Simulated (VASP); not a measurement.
# MoS2 in VASP: further runs

Runs on MoS2. Level: LDA. Tasks: relaxation of the atoms.

All numbers are computed with VASP 6.6.1; they aren't measurements. Logs are shortened: lines on timing, memory, paths and dates and some standing lists are left out, and cuts for length are marked.

## Step 1: The cell of the first run

The cell holds a sheet with vacuum, 3 atoms: a = 3.120 Å, b = 3.120 Å, c = 18.120 Å, α = 90.00°, β = 90.00°, γ = 120.00°.

## Step 2: Relaxation of the atoms, LDA

Input file INCAR:

```
SYSTEM = MoS2
  ALGO = Normal
  EDIFF = 1E-6
  EDIFFG = -5E-4
  ENCUT = 520
  IBRION = 2
  ISIF = 2
  ISMEAR = 0
  LASPH = .TRUE.
  LCHARG = .FALSE.
  LREAL = .FALSE.
  LWAVE = .FALSE.
  NELM = 100
  NSW = 80
  PREC = Accurate
  SIGMA = 0.01
```

Input file KPOINTS:

```
k-points
0
G
  12 12 1
  0 0 0
```

Input file POSCAR:

```
MoS2
1.0
    3.1198696358      0.0000000000      0.0000000000
   -1.5599348179      2.7018863611      0.0000000000
    0.0000000000      0.0000000000     18.1200000000
S Mo
2 1
Direct
    0.3333333333      0.6666666667      0.4142974369
    0.3333333333      0.6666666667      0.5857025631
    0.6666666667      0.3333333333      0.5000000000
```

Potentials or basis: VASP PAW LDA potentials, release 64 (S, Mo_sv).

Run with:

```bash
$ cat potpaw_LDA.64/S/POTCAR potpaw_LDA.64/Mo_sv/POTCAR > POTCAR
$ mpirun -np 1 vasp_std > vasp.out
```

OUTCAR:

```text
SYSTEM = MoS2
   EDIFF = 1E-6
   EDIFFG = -5E-4
   ENCUT = 520
   IBRION = 2
   ISIF = 2
   ISMEAR = 0
   LASPH = .TRUE.
   LREAL = .FALSE.
   NELM = 100
   NSW = 80
   PREC = Accurate

 ion  position               nearest neighbor table
   1  0.333  0.667  0.414-   3 2.38   3 2.38   3 2.38
   2  0.333  0.667  0.586-   3 2.38   3 2.38   3 2.38
   3  0.667  0.333  0.500-   1 2.38   2 2.38   1 2.38   2 2.38   1 2.38   2 2.38

  LATTYP: Found a hexagonal cell.
 ALAT       =     3.1198696358
 C/A-ratio  =     5.8079349829

  Lattice vectors:

 A1 = (   3.1198696358,   0.0000000000,   0.0000000000)
 A2 = (  -1.5599348179,   2.7018863611,   0.0000000000)
 A3 = (   0.0000000000,   0.0000000000,  18.1200000000)

Analysis of symmetry for initial positions (statically):
=====================================================================
 Subroutine PRICEL returns:
 Original cell was already a primitive cell.

 Routine SETGRP: Setting up the symmetry group for a
 hexagonal supercell.

 Subroutine GETGRP returns: Found 12 space group operations
 (whereof 12 operations were pure point group operations)
 out of a pool of 24 trial point group operations.

The static configuration has the point symmetry D_3h.

Analysis of symmetry for dynamics (positions and initial velocities):
=====================================================================
 Subroutine PRICEL returns:
 Original cell was already a primitive cell.

 Routine SETGRP: Setting up the symmetry group for a
 hexagonal supercell.

 Subroutine GETGRP returns: Found 12 space group operations
 (whereof 12 operations were pure point group operations)
 out of a pool of 24 trial point group operations.

The dynamic configuration has the point symmetry D_3h.

 Subroutine INISYM returns: Found 12 space group operations
 (whereof 12 operations are pure point group operations),
 and found     1 'primitive' translations

----------------------------------------------------------------------------------------

                                     Primitive cell

  volume of cell :     152.7431

  direct lattice vectors                    reciprocal lattice vectors
     3.119869636  0.000000000  0.000000000     0.320526213  0.185055895  0.000000000
    -1.559934818  2.701886361  0.000000000     0.000000000  0.370111791  0.000000000
     0.000000000  0.000000000 18.120000000     0.000000000  0.000000000  0.055187638

[... 68 lines left out ...]
   NGXF,Y,Z  is equivalent  to a cutoff of  25.58, 25.58, 25.69 a.u.
 SYSTEM =  MoS2
   PREC   = accura    normal or accurate (medium, high low for compatibility)
   ISTART =      0    job   : 0-new  1-cont  2-samecut
   ICHARG =      2    charge: 1-file 2-atom 10-const
   ISPIN  =      1    spin polarized calculation?
   LNONCOLLINEAR =      F non collinear calculations
   LSORBIT =      F    spin-orbit coupling
   LASPH  =      T    aspherical Exc in radial PAW
   ENCUT  =  520.0 eV  38.22 Ry    6.18 a.u.   5.80  5.80 33.69*2*pi/ulx,y,z
   NELM   =    100;   NELMIN=  2; NELMDL= -5     # of ELM steps
   EDIFF  = 0.1E-05   stopping-criterion for ELM
   LREAL  =      F    real-space projection
   EDIFFG = -.5E-03   stopping-criterion for IOM
   NSW    =     80    number of steps for IOM
   IBRION =      2    ionic relax: 0-MD 1-quasi-New 2-CG
   NFREE  =      1    steps in history (QN), initial steepest desc. (CG)
   ISIF   =      2    stress and relaxation
   ISYM   =      2    0-nonsym 1-usesym 2-fastsym
   POTIM  = 0.5000    time-step for ionic-motion
   TEBEG  =    0.0;   TEEND  =   0.0 temperature during run
   PSTRESS=    0.0 pullay stress
   NELECT =      26.0000    total number of electrons
   NUPDOWN=      -1.0000    fix difference up-down
   EMIN   =  10.00;   EMAX   =-10.00  energy-range for DOS
   EFERMI =   0.00;   METHOD = LEGACY
   ISMEAR =     0;   SIGMA  =   0.01  broadening in eV -4-tet -1-fermi 0-gaus
   EFERMI_NEDOS =   21; number of points for ismear=-14 and -15
   IALGO  =     38    algorithm
   IMIX   =      4    mixing-type and parameters
     AMIX     =   0.40;   BMIX     =  1.00
     AMIX_MAG =   1.60;   BMIX_MAG =  1.00
  volume/ion in A,a.u.               =      50.91       343.59
  Fermi-wavevector in a.u.,A,eV,Ry     =   0.907288  1.714527 11.199939  0.823172
  Thomas-Fermi vector in A             =   2.031078
   LORBIT       =      0    0 simple, 1 ext, 2 COOP (PROOUT), +10 PAW based schemes
   GGA     = CA    functional components
   LHFCALC =     F    Hartree Fock is set to
   AEXX    =    0.0000 exact exchange contribution
   IVDW    =     0    specifies the selected vdW correction
   LEPSILON=     F    determine dielectric tensor
   LRPA    =     F    only Hartree local field effects (RPA)
 conjugate gradient relaxation of ions
 non-spin polarized calculation
 Gauss-broadening in eV      SIGMA  =   0.01
  energy-cutoff  :      520.00
  volume of cell :      152.74
 maximum number of plane-waves:      4142
 NGX is ok and might be reduce to    24
   NGX = 11   NGY = 11   NGZ = 67

--------------------------------------- Ionic step        1  -------------------------------------------

 number of electron      26.0000000 magnetization

 Free energy of the ion-electron system (eV)
  ---------------------------------------------------
  ext. energy  EPLUGINS =         0.00000000
  ---------------------------------------------------
  free energy    TOTEN  =       -24.36669770 eV

  energy without entropy =      -24.36669770  energy(sigma->0) =      -24.36669770

------------------------ aborting loop because EDIFF is reached ----------------------------------------

  FORCE on cell =-STRESS in cart. coord.  units (eV):
  Direction    XX          YY          ZZ          XY          YZ          ZX
  --------------------------------------------------------------------------------------
  -------------------------------------------------------------------------------------
  Total        0.0473823      0.0473823      0.0208011      0.0000000     -0.0000000      0.0000000
  in kB        0.4970095      0.4970095      0.2181899      0.0000000     -0.0000000      0.0000000
  external PRESSURE =       0.4040696 kB  Pullay stress =       0.0000000 kB
[... 135 lines left out ...]
--------------------------------------- Ionic step        5  -------------------------------------------

 number of electron      26.0000000 magnetization

 Free energy of the ion-electron system (eV)
  ---------------------------------------------------
  ext. energy  EPLUGINS =         0.00000000
  ---------------------------------------------------
  free energy    TOTEN  =       -24.36670861 eV

  energy without entropy =      -24.36670861  energy(sigma->0) =      -24.36670861

 E-fermi :  -1.4844     XC(G=0):  -4.3748

 val. band max:       -1.6627378253   @ k =   0.3333   0.3333   0.0000
 cond. band min:       0.2082622685   @ k =   0.3333   0.3333   0.0000
 fundamental gap:      1.8710000938
 Fermi energy:        -1.4844477528

 k-point     1 :       0.0000    0.0000    0.0000
  band No.  band energies     occupation
      1     -62.0687      2.00000
      2     -36.4654      2.00000
      3     -36.1681      2.00000
      4     -36.1681      2.00000
      5     -15.9010      2.00000
      6     -14.5077      2.00000
[... 399 lines left out ...]
  FREE ENERGIE OF THE ION-ELECTRON SYSTEM (eV)
  ---------------------------------------------------
  free  energy   TOTEN  =       -24.3667086102 eV

  energy  without entropy=      -24.3667086102  energy(sigma->0) =      -24.36670861

 reached required accuracy - stopping structural energy minimisation
```

CONTCAR:

```text
MoS2
   1.00000000000000
     3.1198696358000002    0.0000000000000000    0.0000000000000000
    -1.5599348179000001    2.7018863611000001    0.0000000000000000
     0.0000000000000000    0.0000000000000000   18.1200000000000010
  S               Mo
     2     1
Direct
     0.3333333332999970    0.6666666667000030    0.4142573616432431
     0.3333333332999970    0.6666666667000030    0.5857426383567570
     0.6666666667000030    0.3333333332999970    0.5000000000000000

  0.00000000E+00  0.00000000E+00  0.00000000E+00
  0.00000000E+00  0.00000000E+00  0.00000000E+00
  0.00000000E+00  0.00000000E+00  0.00000000E+00
```

Wall time 52 s (1 thread of Intel Xeon Platinum 8488C (Sapphire Rapids), shared host); peak memory 0.24 GiB.

Results:

```yaml
Free_energy: -24.3667 eV
Energy_gained_by_relaxing: 0.0 meV/atom
Ionic_steps: 5
Band_gap_on_the_k_mesh: 1.87 eV, direct
```

Final structure:
```cif
data_structure
_symmetry_space_group_name_H-M 'P 1'
_symmetry_Int_Tables_number 1
_cell_length_a 3.1199
_cell_length_b 3.1199
_cell_length_c 18.1200
_cell_angle_alpha 90.000
_cell_angle_beta 90.000
_cell_angle_gamma 120.000
_cell_volume 152.74
loop_
_atom_site_label
_atom_site_type_symbol
_atom_site_fract_x
_atom_site_fract_y
_atom_site_fract_z
_atom_site_occupancy
S1 S 0.33333 0.66667 0.41426 1
S2 S 0.33333 0.66667 0.58574 1
Mo1 Mo 0.66667 0.33333 0.50000 1
```

(Continued in part 2 of 2.)
